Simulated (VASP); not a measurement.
VASP runs on HgS (space group P3_221) share one base input (PBE GGA, plane waves, VASP's PBE PAW potentials (set 64)) and change the settings named in each case.

**KPOINTS**
```
Automatic mesh
0
Gamma
5 5 2
0 0 0
```

POSCAR:
```
HgS
1
    4.4307100000     0.0000000000     0.0000000000
   -2.2153550000     3.8371070000     0.0000000000
    0.0000000000     0.0000000000     9.7455900000
Hg S
3 3
Direct
  0.2415500000   0.0000000000   0.6666670000
  0.0000000000   0.2415500000   0.3333330000
  0.7584500000   0.7584500000   0.0000000000
  0.5434900000   0.0000000000   0.1666670000
  0.0000000000   0.5434900000   0.8333330000
  0.4565100000   0.4565100000   0.5000000000
```

INCAR:
```
SYSTEM = HgS
PREC = Accurate; ENCUT = 300; LREAL = .False.
LASPH = .True.
EDIFF = 1E-6; NELM = 100; ALGO = Normal
LMAXMIX = 6
ISMEAR = 0; SIGMA = 0.01
GGA = PE
ISIF = 2
LWAVE = .False.; LCHARG = .False.
```

POTCAR, in this order: Hg S (PBE.64 set). Program: vasp_std.

| change | E(σ→0) (eV/atom) | pressure (GPa) |
|---|---|---|
| base run | -2.2782 | -0.58 |
| GGA removed, POTCAR Hg S (LDA.64 set) | -2.8936 | -5.01 |
| GGA_COMPAT = .FALSE., LNONCOLLINEAR = .TRUE., LSORBIT = .TRUE., MAGMOM = 0.0 0.0 0.0 0.0 0.0 0.0 0.0 0.0 0.0 0.0 0.0 0.0 0.0 0.0 0.0 0.0 0.0 0.0, program vasp_ncl | -2.4135 | -0.93 |
| KPOINTS 4×4×2 Γ-centred mesh | -2.2770 | -0.55 |
 Energies of different potentials or functionals have different zeros.

The structure comes from a computed database's HgS entry. The cell was not relaxed at this level.
